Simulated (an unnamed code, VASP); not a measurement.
# Cross-check of GaSi2P between VASP and the unnamed code

Wanted: the spread between two codes on one cell, functional and k mesh. The cell is generated by rule, not measured, and may not be a known phase. The cell is taken from a series of runs on this material, whose earlier steps may have relaxed, scaled, displaced or heated it; both programs get it as it stands.

Method: plane waves, with VASP 6.6.1 beside it; PBEsol, in the unnamed code.

The structure was built from a prototype and need not be the compound's stable phase.

## Step 1: The starting structure

It takes space group Pmn2_1 (No. 31, orthorhombic). Conventional cell: a = 3.842 Å, b = 7.684 Å, c = 5.438 Å, α = 90.00°, β = 90.00°, γ = 90.00°. Nearest to Ga lie 3 P at 2.37 Å and 1 Si at 2.41 Å. Nearest to P lie 1 Si at 2.27 Å and 3 Ga at 2.37 Å. Nearest to Si lie 1 P at 2.27 Å and 3 Si at 2.35 Å. Nearest to Si lie 3 Si at 2.35 Å and 1 Ga at 2.41 Å. It derives from GaP. Farther neighbours are not listed.

As a file:

```cif
data_structure
_symmetry_space_group_name_H-M 'Pmn2_1'
_symmetry_Int_Tables_number 31
_cell_length_a 3.8422
_cell_length_b 7.6838
_cell_length_c 5.4375
_cell_angle_alpha 90.000
_cell_angle_beta 90.000
_cell_angle_gamma 90.000
_cell_volume 160.53
loop_
_atom_site_label
_atom_site_type_symbol
_atom_site_symmetry_multiplicity
_atom_site_Wyckoff_symbol
_atom_site_fract_x
_atom_site_fract_y
_atom_site_fract_z
_atom_site_occupancy
Ga1 Ga 2 a 0.00000 0.63097 0.01055 1
P1 P 2 a 0.50000 0.62423 0.26586 1
Si1 Si 2 a 0.00000 0.12535 0.98757 1
Si2 Si 2 a 0.50000 0.12302 0.23603 1
```

## Step 2: unnamed code: single point, PBEsol, pair 1

The unnamed code runs on its PAW soft_1 files.

A single point takes one fixed geometry, so differences don't come from the geometry; what else differs is listed under the comparison.

input.yaml

```yaml
crystal:
  lattice:
    - [3.8421518345, 0.0, 0.0]
    - [0.0, 5.4375237944, -2.7723e-06]
    - [0.0, -3.9206e-06, 7.6837636921]
  atoms:
    - { symbol: Ga, position: [0.0, 0.0105496704, 0.1195673502] }
    - { symbol: P, position: [0.5, 0.265858094, 0.1263065093] }
    - { symbol: Ga, position: [0.5, 0.5105497565, 0.3815072346] }
    - { symbol: P, position: [0.0, 0.7658580403, 0.374768288] }
    - { symbol: Si, position: [0.0, -0.0124346698, 0.6251886117] }
    - { symbol: Si, position: [0.5, 0.2360271927, 0.62751969] }
    - { symbol: Si, position: [0.5, 0.4875649328, 0.8758864662] }
    - { symbol: Si, position: [0.0, 0.736026983, 0.8735545645] }
kpoints:
  mp_grid: { grid: [6, 4, 4] }
hamiltonian:
  xc: pbesol
  pseudopotentials: { kind: paw, paw: { folder: soft_1 }, xc_functional: pbe }
scf:
  occupations: { method: fixed }
  n_extra_bands: 6
output:
  eigenvalues: true
  forces: true
  stress: true
  band_densities: [{ e_range: [-0.08, 0] }, { e_range: [0.73, 0.86] }]
  volumetric_format: npy
```

Run with:

```
dft run input.yaml --threads 4 --pin off --max-ram 17510MiB --backend cpu --events-out ev --progress --plain --runs-dir out
```

Numbers of over 12 decimals in the logs are rounded to 6 here.

What it wrote:

```text
Warning: the atoms were moved onto the symmetric positions of the space group found under crystal.symmetry.tolerance 1.0e-5 (fractional; no operation is sought that the atoms, as they stand in a round, miss by more than twice it, and no atom is moved by as much as it), and the run uses the moved positions. Before a round's move an operation carried an atom to 3.75e-6 Å from where it should land, the largest such dist [...]
scf.n_extra_bands = 6 over 26 filled bands (N_el = 52.0): the run solves 32 bands
Engine: dft, aarch64-unknown-linux-gnu
Pseudopotentials: kind: paw
Pseudopotential: Ga, paw, valence charge 13, recommended cutoff 420 eV (normal), soft_1/Ga.paw
Pseudopotential: P, paw, valence charge 5, recommended cutoff 420 eV (normal), soft_1/P.paw
Pseudopotential: Si, paw, valence charge 4, recommended cutoff 420 eV (normal), soft_1/Si.paw
Functional definition: PBEsol
  exchange = pbesol_x
  correlation = pbesol_c
Crystal: 8 atoms, lattice volume = 160.528 Å³
Basis set: ecut = 420 eV, 3115 PW (Γ), exchange–correlation on 54×80×108 points (8 copies of the dense FFT grid, shifted against one another)
Bands: 32, of which v1, the nominal top of the filled ones, is band 26 counted from 1 (25 counted from 0)
Symmetry: 4 space group operations
Space group: Pmn21 (ITA 31), of the structure as read, at distance tolerance 5.4e-5 Å
k-points: 36 of 96 (time reversal used)
Non-local potential: Ga, projectors of the file, l = 0: 2, l = 1: 2, l = 2: 3, l = 3: 1
Non-local potential: P, projectors of the file, l = 0: 2, l = 1: 2, l = 2: 1
Non-local potential: Si, projectors of the file, l = 0: 2, l = 1: 2, l = 2: 1
PAW form: soft (Blöchl's): semilocal exchange-correlation on the pseudo side does not see the compensation charge
PAW frozen core: Ga, regenerated for the run's functional, and the local potential with it (the file was generated under x = pbe(κ = 0.804, μ = 0.219515), c = pbe(β = 0.066725))
PAW frozen core: P, regenerated for the run's functional, and the local potential with it (the file was generated under x = pbe(κ = 0.804, μ = 0.219515), c = pbe(β = 0.066725))
PAW frozen core: Si, regenerated for the run's functional, and the local potential with it (the file was generated under x = pbe(κ = 0.804, μ = 0.219515), c = pbe(β = 0.066725))
PAW one-centre angular grid: Ga, 590 points (default); XC on 64 Gauss nodes
PAW one-centre angular grid: P, 110 points (default); XC on 64 Gauss nodes
PAW one-centre angular grid: Si, 110 points (default); XC on 64 Gauss nodes
Initial density: superposition of atomic densities (chi_scale 0.1, normalization cell, long waves kept (reshape's long-wave potential 0.06 eV rms))
Initial wavefunctions: pseudopotential atomic-orbital guess
Functional: x = pbesol(κ = 0.804, μ = 0.123457), c = pbesol(β = 0.046)
SCF iter   1: F=—  HF=-11454.711070 eV  |F-HF|=—  |Δ(HF+E_count)|=         —  Δρ=4.51e-2  dr2=3.07e0  ethr=3.10e-3  ⟨swp⟩=6.2  Hψ=4805  notcnv=0  defer=121
preconditioner: auto → Resta (q_TF=auto, 2.261 Å⁻¹)  ε∞=4.5  [insulator: Δε(μ)=1.078 eV  Ē_g=11.369 eV  n_scr=32 (ndim 8)  ℏωp=21.1 eV  f_vac=0.000  ε∞_Penn≈4.5]
SCF iter   2: F=—  HF=-11454.116078 eV  |F-HF|=—  |Δ(HF+E_count)|=   5.95e-1  Δρ=2.61e-2  dr2=9.30e-1  ethr=3.10e-3  ⟨swp⟩=3.1  Hψ=1842  notcnv=0  defer=131
SCF iter   3: F=—  HF=-11453.915234 eV  |F-HF|=—  |Δ(HF+E_count)|=   2.01e-1  Δρ=5.52e-3  dr2=3.78e-2  ethr=1.79e-3  ⟨swp⟩=2.3  Hψ=2059  notcnv=0  defer=134
SCF iter   4: F=—  HF=-11453.882788 eV  |F-HF|=—  |Δ(HF+E_count)|=   3.24e-2  Δρ=1.85e-3  dr2=7.88e-3  ethr=7.26e-5  ⟨swp⟩=3.4  Hψ=2189  notcnv=0  defer=144
SCF iter   5: F=—  HF=-11453.883014 eV  |F-HF|=—  |Δ(HF+E_count)|=   2.26e-4  Δρ=7.29e-4  dr2=1.00e-3  ethr=1.52e-5  ⟨swp⟩=2.1  Hψ=2109  notcnv=0  defer=144
SCF iter   6: F=—  HF=-11453.883854 eV  |F-HF|=—  |Δ(HF+E_count)|=   8.40e-4  Δρ=1.32e-4  dr2=3.15e-5  ethr=1.93e-6  ⟨swp⟩=2.5  Hψ=1898  notcnv=0  defer=144
SCF iter   7: F=—  HF=-11453.883878 eV  |F-HF|=—  |Δ(HF+E_count)|=   2.33e-5  Δρ=2.21e-5  dr2=7.58e-7  ethr=6.05e-8  ⟨swp⟩=2.5  Hψ=2123  notcnv=0  defer=143
SCF iter   8: F=-11453.883879 eV  HF=-11453.883879 eV  |F-HF|=2.34e-8  |Δ(HF+E_count)|=   1.30e-6  Δρ=7.29e-6  dr2=9.11e-8  ethr=1.92e-10  ⟨swp⟩=17.1  Hψ=7842  notcnv=0
SCF 1 converged in 8 iterations: F = -11453.883879 eV  dr2 = 9.11e-8
  greatest PAW one-centre occupation: 0.994 electrons in one spin orbital (limit 2), on the Ga atom at site 0 (counted from 0), in its partial waves of l = 2
SCF converged after 8 iterations
Free energy (F): -11453.883879 eV
Harris-Foulkes:  -11453.883879 eV  (|F-HF|=2.34e-8)
Internal energy: -11453.883879 eV  (E = F + TS)
E sigma→0 (E₀):  -11453.883879 eV
Fermi energy:    6.737942 eV
--- Per-component energies (eV) ---
  E_band       = -111.463581
  E_kinetic    = 524.221924
  E_local      = -4167.407879  (includes V_loc(G=0)·N_el)
  E_nonlocal   = -27.966136
  E_hartree    = 2410.211709
  E_xc         = -494.193362
  E_vxc        = -426.147981  (∫ρ·V_xc dr)
  E_paw        = -6980.713657  (= ΣΔE_a)
  E_vpaw       = -834.582923  (= ΣTr[D̂ρ^β])
  E_aug_tail   = -0.000261  (compensation charges beyond the density's cutoff)
  E_ewald      = -2719.980611
  E_core_change = 1.944393  (= ΣΔE_core)
  E_smearing   = -0.000000  (= −TS)
  E_closure    = 0.000000  (closes the sum)
  Σ components = -11453.883879   (vs F -11453.883879, Δ=0.00e0)
--- Forces (eV/Å), atoms counted from 1 ---
  atom   1  Ga     0.00000000    -0.00049029    -0.00259411
  atom   2  P      0.00000000    -0.00009219     0.00181944
  atom   3  Ga     0.00000000    -0.00049029     0.00259411
  atom   4  P      0.00000000    -0.00009219    -0.00181944
  atom   5  Si    -0.00000000    -0.00038187    -0.00004912
  atom   6  Si     0.00000000     0.00099064    -0.00007467
  atom   7  Si    -0.00000000    -0.00038187     0.00004912
  atom   8  Si    -0.00000000     0.00099064     0.00007467
  max |Σ_I F_I| component: 5.26e-5 eV/Å
--- Stress (GPa, compression-positive) ---
        0.023314      -0.000000       0.000000
       -0.000000       0.009427       0.000000
        0.000000       0.000000      -0.014700
  P = ⅓ Tr σ = 0.0060 GPa (0.060 kbar)
--- Band table (eV; the first three rows and the last of 36) ---
  k-point 0: bands = [... 22 lower, 5.3997, 6.6078, 6.7042, 6.7379, 7.5829, 7.7250, 8.8207, 9.4865, ... 2 higher]
  k-point 1: bands = [... 22 lower, 5.5512, 5.8863, 6.2223, 6.6647, 7.7428, 8.7400, 8.7712, 9.5309, ... 2 higher]
  k-point 2: bands = [... 22 lower, 5.0133, 5.3670, 6.2443, 6.5046, 7.9197, 8.4114, 9.6423, 9.7575, ... 2 higher]
  k-point 35: bands = [... 22 lower, 4.4325, 4.4325, 4.7441, 4.7441, 9.6458, 9.6458, 9.9373, 9.9373, ... 2 higher]
--- Band densities, each state counted as filled ---
  window                                       electrons  max residual (eV)  cut levels
  e_range: [-0.08, 0]                           0.083333             2.2e-6           0
  e_range: [0.73, 0.86]                         0.104167             2.5e-4           0
```

The job ended after 5.2 s (4 threads of Arm Neoverse V2, shared host; peak memory 0.49 GiB).

Reading the cycles: dr2 is the Hartree energy of the density residual (eV), the measure of convergence; HF is the Harris–Foulkes estimate of the energy, which meets the free energy F at convergence.

The run ends at a pressure of 0.01 GPa, with forces up to 0.0026 eV/Å.

## Step 3: VASP: single point, PBEsol, pair 1

The same cell, functional and mesh now go to VASP, with its own data sets.

Lines of VASP's logs that name or quote its potential files are left out.

INCAR

```
SYSTEM = GaSi2P
PREC = Accurate
ENCUT = 500
EDIFF = 1E-06
NELM = 120
ISMEAR = 0
SIGMA = 0.01
LREAL = .FALSE.
ALGO = Normal
GGA = PS
NBANDS = 34
LORBIT = 11
LWAVE = .FALSE.
LCHARG = .FALSE.
ISIF = 2
LASPH = .TRUE.
GGA_COMPAT = .FALSE.
EFERMI = MIDGAP
KPAR = 4
```

POSCAR

```
GaSi2P
1.0
    3.8421518345      0.0000000000      0.0000000000
    0.0000000000      5.4375237944     -0.0000027723
    0.0000000000     -0.0000039206      7.6837636921
Ga P Si
2 2 4
Direct
    0.0000000000      0.0105497135      0.1195673502
    0.5000000000      0.5105497134      0.3815072346
    0.5000000000      0.2658580672      0.1263064031
    0.0000000000      0.7658580671      0.3747681818
    0.0000000000      0.9875651315      0.6251883652
    0.5000000000      0.2360270878      0.6275198552
    0.5000000000      0.4875651315      0.8758862196
    0.0000000000      0.7360270878      0.8735547296
```

KPOINTS

```
Automatic mesh
0
Gamma
6 4 4
0 0 0
```

The projector-augmented-wave data sets are Ga_d, P and Si (PBE family, release 64).

Run with:

```
mpirun -np 4 vasp_std
```

What it wrote:

```text
[banner, memory and clock lines left out]
running    4 mpi-ranks, on    1 nodes
 distrk:  each k-point on    1 cores,    4 groups
 distr:  one band on    1 cores,    1 groups

 POSCAR found type information on POSCAR GaP Si
 POSCAR found :  3 types and       8 ions
|                                                                             |
|               ----> ADVICE to this user running VASP <----                  |
|                                                                             |
|     You enforced a specific xc type in the INCAR file but a different       |
|     [... a line on the potential file left out ...]
|     I HOPE YOU KNOW WHAT YOU ARE DOING!                                     |
|                                                                             |

 LDA part: xc-table for (Slater+PW92), standard interpolation
 POSCAR, INCAR and KPOINTS ok, starting setup
 FFT: planning ... GRIDC
 FFT: planning ... GRID_SOFT
 FFT: planning ... GRID
 WAVECAR not read
 entering main loop
       N       E                     dE             d eps       ncg     rms          rms(c)
DAV:   1     0.350078818859E+03    0.35008E+03   -0.22061E+04  2508   0.178E+03
DAV:   2     0.603348710504E+01   -0.34405E+03   -0.33070E+03  2696   0.431E+02
DAV:   3    -0.411937986032E+02   -0.47227E+02   -0.45528E+02  2944   0.129E+02
DAV:   4    -0.434981175018E+02   -0.23043E+01   -0.22860E+01  3094   0.279E+01
DAV:   5    -0.435768793810E+02   -0.78762E-01   -0.78596E-01  3566   0.497E+00    0.938E+00
DAV:   6    -0.428351098557E+02    0.74177E+00   -0.94843E-01  3508   0.122E+01    0.554E+00
DAV:   7    -0.426219320918E+02    0.21318E+00   -0.76479E-01  3006   0.424E+00    0.107E+00
DAV:   8    -0.426199339774E+02    0.19981E-02   -0.10561E-01  3174   0.338E+00    0.350E-01
DAV:   9    -0.426201401734E+02   -0.20620E-03   -0.85082E-03  3544   0.103E+00    0.128E-01
DAV:  10    -0.426202142584E+02   -0.74085E-04   -0.11382E-03  3008   0.339E-01    0.581E-02
DAV:  11    -0.426202917216E+02   -0.77463E-04   -0.17316E-04  3206   0.939E-02    0.237E-02
DAV:  12    -0.426203021873E+02   -0.10466E-04   -0.18496E-05  3124   0.241E-02    0.867E-03
DAV:  13    -0.426203035389E+02   -0.13515E-05   -0.38891E-06  2620   0.165E-02    0.322E-03
DAV:  14    -0.426203036057E+02   -0.66775E-07   -0.38010E-07  1652   0.453E-03
   1 F= -.42620304E+02 E0= -.42620304E+02  d E =0.000000E+00
```

Hardware: 4 MPI ranks of Intel Xeon Platinum 8488C (Sapphire Rapids), shared host.

From OUTCAR (step 3):

```text
ion  position               nearest neighbor table
   1  0.000  0.011  0.120-   4 2.37   3 2.37   3 2.37   8 2.41
   2  0.500  0.511  0.382-   3 2.37   4 2.37   4 2.37   6 2.41
   3  0.500  0.266  0.126-   7 2.27   2 2.37   1 2.37   1 2.37
   4  0.000  0.766  0.375-   5 2.27   1 2.37   2 2.37   2 2.37
   5  0.000  0.988  0.625-   4 2.27   8 2.35   6 2.35   6 2.35
   6  0.500  0.236  0.628-   7 2.35   5 2.35   5 2.35   2 2.41
   7  0.500  0.488  0.876-   3 2.27   6 2.35   8 2.35   8 2.35
   8  0.000  0.736  0.874-   5 2.35   7 2.35   7 2.35   1 2.41

  LATTYP: Found a simple orthorhombic cell.
 ALAT       =     3.8421518345
 B/A-ratio  =     1.4152287647
 C/A-ratio  =     1.9998594598

 Subroutine GETGRP returns: Found  4 space group operations
 (whereof  2 operations were pure point group operations)

The static configuration has the point symmetry C_1h.
 The point group associated with its full space group is C_2v.

 Found     36 irreducible k-points:

   k-points           NKPTS =     36   k-points in BZ     NKDIM =     36   number of bands    NBANDS=     34

   dimension x,y,z NGX =    28 NGY =   40 NGZ =   56
   dimension x,y,z NGXF=    56 NGYF=   80 NGZF=  112

   ENCUT  =  500.0 eV  36.75 Ry    6.06 a.u.   7.01  9.91 14.01*2*pi/ulx,y,z

   NELECT =      52.0000    total number of electrons

 k-points in reciprocal lattice and weights: Automatic mesh
   0.00000000  0.00000000  0.00000000       0.010
   0.16666667  0.00000000  0.00000000       0.021
   0.33333333  0.00000000  0.00000000       0.021
   0.50000000  0.00000000  0.00000000       0.010
   0.00000000  0.25000000  0.00000000       0.021
   0.16666667  0.25000000  0.00000000       0.042
   0.33333333  0.25000000  0.00000000       0.042
   0.50000000  0.25000000  0.00000000       0.021
   0.00000000  0.50000000  0.00000000       0.010
[...]
0.33333333  0.50000000  0.50000000       0.021
   0.50000000  0.50000000  0.50000000       0.010

 average (electrostatic) potential at core
       1 -64.5986       2 -64.5986       3 -83.0451       4 -83.0451       5 -83.6713
       6 -83.3217       7 -83.6713       8 -83.3217

 E-fermi :   5.7397

 k-point     1 :       0.0000    0.0000    0.0000
  band No.  band energies     occupation
    ...
     22       3.7666      2.00000
     23       3.9909      2.00000
     24       5.2001      2.00000
     25       5.2960      2.00000
     26       5.3301      2.00000
     27       6.1724      0.00000
     28       6.3131      0.00000
     29       7.4139      0.00000
     30       8.0778      0.00000
     31       8.1127      0.00000
    ...

 k-point     2 :       0.1667    0.0000    0.0000
  band No.  band energies     occupation
    ...
     22       3.0400      2.00000
     23       3.0709      2.00000
     24       3.6998      2.00000
     25       4.5294      2.00000
     26       5.1044      2.00000
     27       6.4601      0.00000
     28       7.7845      0.00000
     29       7.9476      0.00000
     30       8.2913      0.00000
     31       8.3328      0.00000
    ...

 k-point     3 :       0.3333    0.0000    0.0000
  band No.  band energies     occupation
    ...
     22       2.1602      2.00000
     23       2.3467      2.00000
     24       3.0070      2.00000
     25       3.4524      2.00000
     26       4.7687      2.00000
     27       6.6655      0.00000
     28       6.6827      0.00000
     29       7.1529      0.00000
     30       7.2449      0.00000
     31       7.2732      0.00000
    ...

  Total        0.0417616      0.0210397      0.0001882      0.0000000     -0.0000000      0.0000000
  in kB        0.4168094      0.2099906      0.0018782      0.0000000     -0.0000001      0.0000000
  external PRESSURE =       0.2095594 kB  Pullay stress =       0.0000000 kB

  energy-cutoff  :      500.00
  volume of cell :      160.53
      direct lattice vectors                 reciprocal lattice vectors
     3.842151835  0.000000000  0.000000000     0.260270818  0.000000000  0.000000000
     0.000000000  5.437523794 -0.000002772     0.000000000  0.183907241  0.000000094
     0.000000000 -0.000003921  7.683763692     0.000000000  0.000000066  0.130144554

 POSITION                                       TOTAL-FORCE (eV/Angst)
 -----------------------------------------------------------------------------------
      0.00000      0.05736      0.91873         0.000000      0.000538     -0.001944
      1.92108      2.77612      2.93141         0.000000      0.000538      0.001944
      1.92108      1.44561      0.97051         0.000000     -0.003965      0.008103
      0.00000      4.16437      2.87963         0.000000     -0.003965     -0.008103
      0.00000      5.36991      4.80380         0.000000     -0.004183     -0.005167
      1.92108      1.28340      4.82171         0.000000      0.007610     -0.009354
      1.92108      2.65114      6.73010         0.000000     -0.004183      0.005167
      0.00000      4.00216      6.71219         0.000000      0.007610      0.009354
 -----------------------------------------------------------------------------------
    total drift:                                0.000000      0.001125      0.000042

  FREE ENERGIE OF THE ION-ELECTRON SYSTEM (eV)
  ---------------------------------------------------
  free  energy   TOTEN  =       -42.6203036057 eV

  energy  without entropy=      -42.6203036057  energy(sigma->0) =      -42.62030361

 total charge
# of ion       s       p       d       tot
------------------------------------------
    1        0.882   0.861   9.996  11.739
    2        0.882   0.861   9.996  11.739
    3        1.019   1.507   0.000   2.526
    4        1.019   1.507   0.000   2.526
    5        0.750   0.920   0.000   1.670
    6        0.755   0.943   0.000   1.698
    7        0.750   0.920   0.000   1.670
    8        0.755   0.943   0.000   1.698
--------------------------------------------------
tot          6.811   8.464  19.993  35.267

[... 3 further parts left out ...]
```

The run ends at a pressure of 0.02 GPa, with forces up to 0.012 eV/Å.

## Step 4: Differences

Known differences besides the potentials themselves: fixed occupations in the unnamed code, narrow Gaussian smearing in VASP; the cutoff is 420 eV in the unnamed code and 500 eV in VASP; the unnamed code makes its cores anew for this functional, VASP keeps those of its PBE data sets. Total energies have different zeros and are not compared.

Both answers:

```tsv
quantity	unnamed code	VASP	difference
pressure (GPa)	0.01	0.02	-0.01
gap on the k mesh (eV)	0.822	0.819	+0.003
```

The largest component of a force difference here is 9 meV/Å. A gap on the mesh is an upper bound, since the band edges may lie between its points.

(Continued in part 2 of 2.)

[Lines on the potential files, build, host, timing and source positions are cut from VASP's logs without a mark.]

[Logs are printed without paths, hosts, clocks, repeated set-up lines and the standing remarks that a program may print on its own settings, such as how far it seeks lower states.]

[Hosts, paths, dates, database ids (printed as entryN), source tags and the programs' standing remarks are cut or masked in the printed files.]

[VASP runs that did not converge can be left out without a line of their own.]
